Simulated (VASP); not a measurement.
All values below come from PBE GGA, VASP's PBE PAW potentials (set 64) (plane waves; VASP 6.6.1).

VASP ran on this input.

### INCAR
```
# general
SYSTEM = Al
PREC   = Accurate
ENCUT  = 400
LREAL  = F
LASPH  = T

# electronic loop
EDIFF  = 1E-6
NELM   = 100
ALGO   = Normal

# smearing
ISMEAR = 2
SIGMA  = 0.3

# functional
GGA    = PE

# ions
ISIF   = 2

# output
LWAVE  = F
LCHARG = F
```

### KPOINTS
```
Automatic mesh
0
Gamma
14 14 14
0 0 0
```

### POSCAR
```
Al
1
    0.0000000000     1.9721340000     2.0207880000
    2.0653990000     0.0000000000     2.0207880000
    2.0653990000     1.9721340000     0.0000000000
Al
1
Direct
  0.0000000000   0.0000000000   0.0000000000
```

POTCAR, in this order: Al (PBE.64 set). Program: vasp_std.

What VASP printed:

OUTCAR:
```
 ion  position               nearest neighbor table
   1  0.000  0.000  0.000-
  LATTYP: Found a face centered orthorhombic cell.
 ALAT       =     3.9442680000
 B/A-ratio  =     1.0246707374
 C/A-ratio  =     1.0472914112
 Subroutine PRICEL returns:
 Original cell was already a primitive cell.
 Subroutine GETGRP returns: Found  8 space group operations
The static configuration has the point symmetry D_2h.
The dynamic configuration has the point symmetry D_2h.
 Subroutine INISYM returns: Found  8 space group operations
 Subroutine IBZKPT returns following result:
 Found    428 irreducible k-points:

 Following reciprocal coordinates:
            Coordinates               Weight
  0.000000  0.000000  0.000000      1.000000
  0.071429 -0.000000  0.000000      8.000000
  0.142857  0.000000 -0.000000      8.000000
  0.214286  0.000000  0.000000      8.000000
  0.285714 -0.000000 -0.000000      8.000000
  0.357143 -0.000000 -0.000000      8.000000
  0.428571  0.000000  0.000000      8.000000
  0.500000  0.000000 -0.000000      4.000000
  0.071429  0.071429  0.000000      2.000000
  0.142857  0.071429 -0.000000      8.000000
  0.214286  0.071429 -0.000000      8.000000
  0.285714  0.071429 -0.000000      8.000000
  0.357143  0.071429  0.000000      8.000000
  0.428571  0.071429 -0.000000      8.000000
  0.500000  0.071429  0.000000      8.000000
 -0.428571  0.071429  0.000000      8.000000
 -0.357143  0.071429  0.000000      8.000000
 -0.285714  0.071429  0.000000      8.000000
 -0.214286  0.071429  0.000000      8.000000
 -0.142857  0.071429  0.000000      8.000000
 -0.071429  0.071429  0.000000      4.000000
  0.142857  0.142857  0.000000      2.000000
  0.214286  0.142857 -0.000000      8.000000
  0.285714  0.142857 -0.000000      8.000000
  0.357143  0.142857 -0.000000      8.000000
  0.428571  0.142857  0.000000      8.000000
  0.500000  0.142857  0.000000      8.000000
 -0.428571  0.142857  0.000000      8.000000
 -0.357143  0.142857  0.000000      8.000000
 -0.285714  0.142857  0.000000      8.000000
 -0.214286  0.142857  0.000000      8.000000
 -0.142857  0.142857  0.000000      4.000000
  0.214286  0.214286  0.000000      2.000000
  0.285714  0.214286 -0.000000      8.000000
  0.357143  0.214286 -0.000000      8.000000
  0.428571  0.214286  0.000000      8.000000
  0.500000  0.214286 -0.000000      8.000000
 -0.428571  0.214286  0.000000      8.000000
 -0.357143  0.214286  0.000000      8.000000
 -0.285714  0.214286  0.000000      8.000000
   k-points           NKPTS =    428   k-points in BZ     NKDIM =    428   number of bands    NBANDS=      5
   number of dos      NEDOS =    301   number of ions     NIONS =      1
   total plane-waves  NPLWV =   7200
   dimension x,y,z NGX =    18 NGY =   20 NGZ =   20
   dimension x,y,z NGXF=    36 NGYF=   40 NGZF=   40
   ions per type =               1
   PREC   = accura    normal or accurate (medium, high low for compatibility)
   ISTART =      0    job   : 0-new  1-cont  2-samecut
   ICHARG =      2    charge: 1-file 2-atom 10-const
   ISPIN  =      1    spin polarized calculation?
   LNONCOLLINEAR =      F non collinear calculations
   LSORBIT =      F    spin-orbit coupling
   INIWAV =      1    electr: 0-lowe 1-rand  2-diag
   ENCUT  =  400.0 eV  29.40 Ry    5.42 a.u.   4.60  4.71  4.66*2*pi/ulx,y,z
   NELM   =    100;   NELMIN=  2; NELMDL= -5     # of ELM steps
   EDIFF  = 0.1E-05   stopping-criterion for ELM
   LREAL  =      F    real-space projection
   NLSPLINE    = F    spline interpolate recip. space projectors
...
```

File OSZICAR:
```
       N       E                     dE             d eps       ncg     rms          rms(c)
DAV:   1    -0.229071665935E+01   -0.22907E+01   -0.70296E+02  4940   0.245E+02
DAV:   2    -0.374740094606E+01   -0.14567E+01   -0.13686E+01  5725   0.258E+01
DAV:   3    -0.375848677463E+01   -0.11086E-01   -0.11069E-01  5460   0.245E+00
DAV:   4    -0.375851830884E+01   -0.31534E-04   -0.31534E-04  5980   0.128E-01
DAV:   5    -0.375851848232E+01   -0.17348E-06   -0.17294E-06  5620   0.749E-03    0.131E+00
DAV:   6    -0.374542435769E+01    0.13094E-01   -0.16616E-03  5020   0.303E-01    0.761E-01
DAV:   7    -0.373586912983E+01    0.95552E-02   -0.49969E-03  4895   0.490E-01    0.146E-01
DAV:   8    -0.373586570764E+01    0.34222E-05   -0.25497E-05  5365   0.536E-02    0.759E-03
DAV:   9    -0.373586417638E+01    0.15313E-05   -0.10377E-06  5260   0.694E-03    0.117E-03
DAV:  10    -0.373586379009E+01    0.38629E-06   -0.54114E-09  2850   0.788E-04
   1 F= -.37358638E+01 E0= -.37357536E+01  d E =-.440642E-03
```

### OUTCAR
```
------------------------ aborting loop because EDIFF is reached ----------------------------------------
  FORCE on cell =-STRESS in cart. coord.  units (eV):
  Direction    XX          YY          ZZ          XY          YZ          ZX
  --------------------------------------------------------------------------------------
  Total       -0.0512423      0.0714630      0.0097478      0.0000000      0.0000000      0.0000000
  in kB       -4.9870989      6.9550536      0.9486919      0.0000000      0.0000000      0.0000000
  external PRESSURE =       0.9722155 kB  Pullay stress =       0.0000000 kB
  volume of cell :       16.46
      direct lattice vectors                 reciprocal lattice vectors
     0.000000000  1.972134000  2.020788000    -0.242083975  0.253532468  0.247428231
     2.065399000  0.000000000  2.020788000     0.242083975 -0.253532468  0.247428231
     2.065399000  1.972134000  0.000000000     0.242083975  0.253532468 -0.247428231
 POSITION                                       TOTAL-FORCE (eV/Angst)
 -----------------------------------------------------------------------------------
      0.00000      0.00000      0.00000         0.000000      0.000000      0.000000
 -----------------------------------------------------------------------------------
    total drift:                               -0.000000     -0.000000     -0.000000
  FREE ENERGIE OF THE ION-ELECTRON SYSTEM (eV)
  ---------------------------------------------------
  free  energy   TOTEN  =        -3.7358637901 eV

  energy  without entropy=       -3.7354231480  energy(sigma->0) =       -3.73575363
```
(Selected blocks of OUTCAR.)

The compound is Al in the fcc structure. The cell was not relaxed at this level; it is strained on purpose from cubic to face-centred orthorhombic (Fmmm), with its one atom on a lattice site. The run is one of a series of settings (ISMEAR = 2, SIGMA = 0.3 against the base run), some of them coarse on purpose.
